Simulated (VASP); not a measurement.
Output of a VASP run:

File OSZICAR:
```
...
DAV:   3    -0.172154317996E+02    0.53219E-02   -0.63376E-02  2224   0.177E+00    0.294E-01
DAV:   4    -0.172131056426E+02    0.23262E-02   -0.10803E-02  1944   0.655E-01    0.777E-02
DAV:   5    -0.172130245798E+02    0.81063E-04   -0.53079E-04  1736   0.185E-01    0.272E-02
DAV:   6    -0.172130069891E+02    0.17591E-04   -0.62493E-05  2360   0.573E-02    0.130E-02
DAV:   7    -0.172130040646E+02    0.29244E-05   -0.13280E-05  1752   0.350E-02    0.348E-03
DAV:   8    -0.172130044623E+02   -0.39772E-06   -0.37431E-06  1976   0.148E-02    0.221E-03
DAV:   9    -0.172130047190E+02   -0.25663E-06   -0.36911E-07  1816   0.600E-03    0.607E-04
DAV:  10    -0.172130048276E+02   -0.10860E-06   -0.58826E-08  1088   0.241E-03    0.225E-04
DAV:  11    -0.172130048555E+02   -0.27941E-07   -0.10413E-08   880   0.996E-04
   4 F= -.17213005E+02 E0= -.17212862E+02  d E =-.318361E-02
       N       E                     dE             d eps       ncg     rms          rms(c)
DAV:   1    -0.172268106093E+02   -0.13806E-01   -0.76596E-01  1600   0.945E+00    0.756E-01
DAV:   2    -0.172217773713E+02    0.50332E-02   -0.13596E-01  1752   0.264E+00    0.640E-01
DAV:   3    -0.172164861303E+02    0.52912E-02   -0.62797E-02  2224   0.177E+00    0.294E-01
DAV:   4    -0.172141723375E+02    0.23138E-02   -0.10790E-02  1928   0.653E-01    0.775E-02
DAV:   5    -0.172141050496E+02    0.67288E-04   -0.53170E-04  1736   0.185E-01    0.273E-02
DAV:   6    -0.172140911537E+02    0.13896E-04   -0.60885E-05  2352   0.570E-02    0.130E-02
DAV:   7    -0.172140898762E+02    0.12775E-05   -0.12457E-05  1704   0.347E-02    0.346E-03
DAV:   8    -0.172140904478E+02   -0.57156E-06   -0.37642E-06  2016   0.147E-02    0.219E-03
DAV:   9    -0.172140907357E+02   -0.28794E-06   -0.38953E-07  1784   0.625E-03    0.591E-04
DAV:  10    -0.172140908457E+02   -0.10997E-06   -0.60746E-08  1064   0.248E-03    0.231E-04
DAV:  11    -0.172140908716E+02   -0.25870E-07   -0.10335E-08   896   0.100E-03
   5 F= -.17214091E+02 E0= -.17213850E+02  d E =-.426963E-02
       N       E                     dE             d eps       ncg     rms          rms(c)
DAV:   1    -0.172141122553E+02   -0.21410E-04   -0.12363E-03  1600   0.379E-01    0.307E-02
DAV:   2    -0.172141045397E+02    0.77157E-05   -0.22947E-04  1792   0.109E-01    0.261E-02
DAV:   3    -0.172140951485E+02    0.93911E-05   -0.10207E-04  2248   0.714E-02    0.116E-02
DAV:   4    -0.172140915633E+02    0.35852E-05   -0.16444E-05  1920   0.255E-02    0.309E-03
DAV:   5    -0.172140914210E+02    0.14230E-06   -0.79626E-07  1768   0.717E-03    0.105E-03
DAV:   6    -0.172140914075E+02    0.13445E-07   -0.74795E-08  1008   0.221E-03
   6 F= -.17214091E+02 E0= -.17213848E+02  d E =-.427017E-02
       N       E                     dE             d eps       ncg     rms          rms(c)
DAV:   1    -0.172141052365E+02   -0.13815E-04   -0.42593E-03  1600   0.345E-01    0.276E-02
DAV:   2    -0.172141189642E+02   -0.13728E-04   -0.23005E-04  1624   0.986E-02    0.187E-02
DAV:   3    -0.172141172936E+02    0.16706E-05   -0.34806E-05  2272   0.458E-02    0.878E-03
DAV:   4    -0.172141168383E+02    0.45530E-06   -0.55717E-06  2016   0.145E-02    0.648E-03
DAV:   5    -0.172141172607E+02   -0.42237E-06   -0.13340E-06  1688   0.913E-03    0.155E-03
DAV:   6    -0.172141174219E+02   -0.16120E-06   -0.97612E-08   864   0.295E-03    0.479E-04
DAV:   7    -0.172141174602E+02   -0.38348E-07   -0.86612E-09   848   0.114E-03
   7 F= -.17214117E+02 E0= -.17213869E+02  d E =-.260527E-04
```

### OUTCAR
```
------------------------ aborting loop because EDIFF is reached ----------------------------------------
  FORCE on cell =-STRESS in cart. coord.  units (eV):
  Direction    XX          YY          ZZ          XY          YZ          ZX
  --------------------------------------------------------------------------------------
  Total        0.1616909      0.1616909      0.1622380      0.0000000     -0.0000000      0.0000000
  in kB        3.1220582      3.1220583      3.1326234      0.0000000     -0.0000000      0.0000000
  external PRESSURE =       3.1255800 kB  Pullay stress =       0.0000000 kB
  volume of cell :       82.98
      direct lattice vectors                 reciprocal lattice vectors
     1.789965552 -3.100311366 -0.000000000     0.279334985 -0.161274124 -0.000000000
     1.789965552  3.100311366  0.000000000     0.279334985  0.161274124 -0.000000000
     0.000000000 -0.000000000  7.476099964    -0.000000000 -0.000000000  0.133759581
  FREE ENERGIE OF THE ION-ELECTRON SYSTEM (eV)
  ---------------------------------------------------
  free  energy   TOTEN  =       -17.2141174602 eV

  energy  without entropy=      -17.2133711006  energy(sigma->0) =      -17.21386867

 reached required accuracy - stopping structural energy minimisation
```
(Selected blocks of OUTCAR.)

POSCAR:
```
TiSe2
1
    1.7729354162    -3.0708142917     0.0000000000
    1.7729354162     3.0708142917     0.0000000000
    0.0000000000     0.0000000000     7.6204148823
Ti Se
1 2
Direct
  0.0000000000   0.0000000000   0.0000000000
  0.3333330000   0.6666670000   0.2016253677
  0.6666670000   0.3333330000   0.7983746323
```

**Question.** Write an INCAR and KPOINTS that could have produced this output.

**Answer.** This is not unique; one that fits is the input of the run itself, RPBE GGA, plane waves, VASP's PBE PAW potentials (set 64).

**INCAR**
```
# general
SYSTEM   =  TiSe2
PREC     =  Accurate
ENCUT    =  520
LREAL    =  .False.
LASPH    =  .True.

# electronic loop
EDIFF    =  1E-7   # SCF stop (eV)
NELM     =  100   # most electronic steps
ALGO     =  Normal   # blocked Davidson
LMAXMIX  =  4   # l cut-off of mixed one-centre charges

# smearing
ISMEAR   =  1   # Methfessel-Paxton
SIGMA    =  0.1   # width (eV)

# functional
GGA      =  RP   # RPBE

# ions
IBRION   =  2
NSW      =  30   # most ionic steps
ISIF     =  4   # ions and shape, fixed volume
EDIFFG   =  -0.01   # ionic stop

# output
LWAVE    =  .False.
LCHARG   =  .False.
```

File KPOINTS:
```
Automatic
0
G
 10 10 4
```

POTCAR, in this order: Ti_sv Se (PBE.64 set). Program: vasp_std.

Without a dispersion term in the relaxation, distances and binding between the weakly bound layers, chains or molecules are unreliable, and so is what depends on them.

The compound is TiSe2 in the 1T layered structure. This cell is one point of a volume scan, at 0.97 of the reference volume. Symmetry was kept, so distortions that lower it aren't found.
